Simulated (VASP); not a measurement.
VASP runs on HfS2 (space group P-3m1) share one base input (PBE GGA, plane waves, VASP's PBE PAW potentials (set 64)) and change the settings named in each case.

### POSCAR
```
HfS2
1
    3.6178220000     0.0000000000     0.0000000000
   -1.8089110000     3.1331260000     0.0000000000
    0.0000000000     0.0000000000     6.0192270000
Hf S
1 2
Direct
  0.0000000000   0.0000000000   0.0000000000
  0.6666670000   0.3333330000   0.7639500000
  0.3333330000   0.6666670000   0.2360500000
```

File KPOINTS:
```
kpoints
0
G
 6 6 3
```

INCAR:
```
SYSTEM = HfS2
PREC = Accurate; ENCUT = 300; LREAL = .FALSE.
LASPH = .TRUE.
EDIFF = 1E-6; NELM = 100; ALGO = Normal
LMAXMIX = 6
ISMEAR = -1; SIGMA = 0.01
GGA = PE
ISIF = 2
LWAVE = .FALSE.; LCHARG = .FALSE.
```

POTCAR, in this order: Hf_pv S (PBE.64 set). Program: vasp_std.

```json
[
 {"change": "base run", "E(σ→0) (eV/atom)": "-7.6237", "pressure (GPa)": "2.93", "−TS (eV)": "0.0000"},
 {"change": "EDIFF = 1E-09, ENCUT = 420, KPOINTS 9×9×5 Γ-centred mesh", "E(σ→0) (eV/atom)": "-7.6307", "pressure (GPa)": "3.11", "−TS (eV)": "0.0000"},
 {"change": "KPOINTS 4×4×4 Γ-centred mesh", "E(σ→0) (eV/atom)": "-7.6013", "pressure (GPa)": "3.24", "−TS (eV)": "0.0000"},
 {"change": "ENCUT = 210, GGA removed, KPOINTS 8×8×8 Γ-centred mesh, POTCAR Hf_pv S (LDA.64 set)", "E(σ→0) (eV/atom)": "-8.2488", "pressure (GPa)": "-6.69", "−TS (eV)": "0.0000"},
 {"change": "EDIFF = 1E-04, ENCUT = 180, KPOINTS 6×6×6 Γ-centred mesh", "E(σ→0) (eV/atom)": "-7.5718", "pressure (GPa)": "-6.19", "−TS (eV)": "0.0000"},
 {"change": "EDIFF = 1E-03, ENCUT = 150, KPOINTS 4×4×4 Γ-centred mesh shifted by (0.5, 0.5, 0.5)", "E(σ→0) (eV/atom)": "-7.6193", "pressure (GPa)": "-19.15", "−TS (eV)": "0.0000"},
 {"change": "ENCUT = 150, ISMEAR = 1, SIGMA = 0.272, KPOINTS 2×2×2 Γ-centred mesh shifted by (0.5, 0.5, 0.5)", "E(σ→0) (eV/atom)": "-7.6973", "pressure (GPa)": "-19.56", "−TS (eV)": "0.0045"},
 {"change": "AEXX = 0.2, AGGAC = 0.81, AGGAX = 0.72, ALDAC = 0.19, GGA = B3, HFRCUT = -1, ISYM = 3, LHFCALC = .TRUE., PRECFOCK = Fast, KPOINTS 3×3×3 Γ-centred mesh", "E(σ→0) (eV/atom)": "-8.6463", "pressure (GPa)": "4.95", "−TS (eV)": "0.0000"},
 {"change": "AEXX = 0.25, HFSCREEN = 0.2, ISYM = 3, LHFCALC = .TRUE., PRECFOCK = Fast, KPOINTS 3×3×3 Γ-centred mesh", "E(σ→0) (eV/atom)": "-8.9531", "pressure (GPa)": "1.96", "−TS (eV)": "0.0000"}
]
```
 Energies of different potentials or functionals have different zeros.  Unless said otherwise, spin-orbit coupling is left out, though it shifts the bands of the heavy elements here. At 300 eV the pressure can carry a Pulay error. At 150 to 210 eV the basis is far too small: the large negative pressures of the PBE rows there are mostly Pulay error, not a real pull on the cell, and the energies aren't converged either. In the LDA row at 210 eV, the Pulay error is mixed with a real pull from LDA's stronger binding. Rows that also change the k-mesh mix its error with that of the cutoff or functional.

Left out are runs that ran out of time, are held back, or changed the cell or the kind of run, fixed moments of cells without a moment, rows past the twelfth, gaps on odd meshes, pressures of charged cells and columns that move by less than the noise.

The structure comes from a computed database's HfS2 entry; how it stands against other phases isn't given here. The cell was not relaxed at this level, its lattice was scaled by up to 2.5 %.
